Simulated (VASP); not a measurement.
The cell holds one LiH (rock salt) (110) slab, with vacuum along c, ions free to move until forces fall under 0.03 eV/Å, no reconstruction beyond this cell, dipole correction on. Ionisation potential and electron affinity count from the cell's own band edges, surface states included.

```xyz
16
Lattice="2.8273 0.0000 0.0000 0.0000 3.9984 0.0000 0.0000 0.0000 26.0090" Properties=species:S:1:pos:R:3 pbc="T T T"
Li     0.0000     0.0000     8.1827
Li     1.4136     1.9992     9.3612
Li     0.0000     0.0000    10.9082
Li     1.4136     1.9992    12.2812
Li     0.0000     0.0000    13.7278
Li     1.4136     1.9992    15.1008
Li     0.0000     0.0000    16.6478
Li     1.4136     1.9992    17.8263
H      1.4136     0.0000     9.4200
H      0.0000     1.9992     8.0706
H      1.4136     0.0000    12.2879
H      0.0000     1.9992    10.8879
H      1.4136     0.0000    15.1211
H      0.0000     1.9992    13.7211
H      1.4136     0.0000    17.9384
H      0.0000     1.9992    16.5890
```

Computed with PBE GGA, VASP's PBE PAW potentials (set 64) (plane waves; VASP 6.6.1). Settings: 450 eV cut-off, 7×5×1 Γ-centred mesh, Gaussian smearing of 0.050 eV, potentials Li_sv H.

Slab and bulk use different k-meshes, so the surface energy is good to a few per cent at best.

Problem. Predict its surface energy, ionisation potential, electron affinity.

Solution. 
```
Property                 Result
--------------------  ---------
surface energy        0.73 J/m²
ionisation potential    4.38 eV
electron affinity       1.28 eV
```

The cell is a thin slab with vacuum, built from LiH (rock salt): (110) face.
